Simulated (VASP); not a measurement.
# SiH₃Cl: excited state by fixed occupations

SiH₃Cl, molecule in box, 5 atoms in the cell. PBE, excited states by fixed occupations; PAW potentials Si, Cl, H (PBE set).

Electron moved: highest filled to lowest empty level; Vacuum (Å): 12.

## Input

INCAR.step1:
```
SYSTEM = SiH3Cl
PREC     = Accurate       ! precision mode
ENCUT    = 650            ! plane-wave cutoff, eV
EDIFF    = 1E-6           ! SCF threshold, eV
NELM     = 200            ! most SCF steps
ALGO     = Normal         ! electronic algorithm
ISMEAR   = 0              ! smearing method
SIGMA    = 0.01           ! smearing width, eV
LREAL    = .FALSE.        ! projectors in reciprocal space
LASPH    = .TRUE.         ! aspherical terms in the spheres
LMAXMIX  = 4              ! l up to which the mixer works
LORBIT   = 11             ! projections on sites
LWAVE    = .TRUE.         ! write WAVECAR
LCHARG   = .FALSE.        ! write CHGCAR
GGA      = PE             ! functional
ISYM     = 0            
ISPIN    = 2              ! spin polarisation
MAGMOM   = 5*0            ! initial moments
NBANDS   = 15             ! bands
NUPDOWN  = 0              ! fixed moment
```

INCAR.step2, as INCAR.step1 but for:
```
- NELM = 200
- ALGO = Normal
- ISMEAR = 0
- LWAVE = .TRUE.
- NBANDS = 15
- NUPDOWN = 0
+ NELM = 300
+ ALGO = Damped
+ ISMEAR = -2
+ LWAVE = .FALSE.
+ NBANDS = 16
+ ISTART = 1
+ TIME = 0.4
+ LDIAG = .FALSE.
+ FERWE = 7*1 9*0
+ FERDO = 6*1 1*0 1*1 8*0
```

INCAR.step3, as INCAR.step2 but for:
```
- FERWE = 7*1 9*0
- FERDO = 6*1 1*0 1*1 8*0
+ FERWE = 8*1 8*0
+ FERDO = 6*1 10*0
```

KPOINTS:
```
k-points
0
Gamma
  1 1 1
```

POSCAR:
```
SiH3Cl
1.0
   14.7890000000      0.0000000000      0.0000000000
    0.0000000000     14.3810000000      0.0000000000
    0.0000000000      0.0000000000     14.9940000000
Si Cl H
1 1 3
Direct
    0.4624252800      0.4696650400      0.5058023200
    0.5942985400      0.4326651000      0.5298652800
    0.4057014600      0.4344174000      0.5798319300
    0.4338436100      0.4276446200      0.4201680700
    0.4570970700      0.5723553800      0.5008803500
```

Commands (each step's output is kept before the next begins):
```
cat potpaw_PBE.64/Si/POTCAR potpaw_PBE.64/Cl/POTCAR potpaw_PBE.64/H/POTCAR > POTCAR
cp INCAR.step1 INCAR
mpirun -np 4 vasp_gam > vasp.out
cp WAVECAR WAVECAR.0
cp INCAR.step2 INCAR
mpirun -np 4 vasp_gam > vasp.out
cp WAVECAR.0 WAVECAR
cp INCAR.step3 INCAR
mpirun -np 4 vasp_gam > vasp.out
```

## Result

- Vertical excitation (eV): 6.51
- Triplet (eV): 6.43
- Singlet after spin purification (eV): 6.60

Limits: The excited determinant mixes singlet and triplet.

VASP 6.6.1 took 799 s on 4 cores (Intel Xeon Platinum 8488C (Sapphire Rapids)), a shared host.
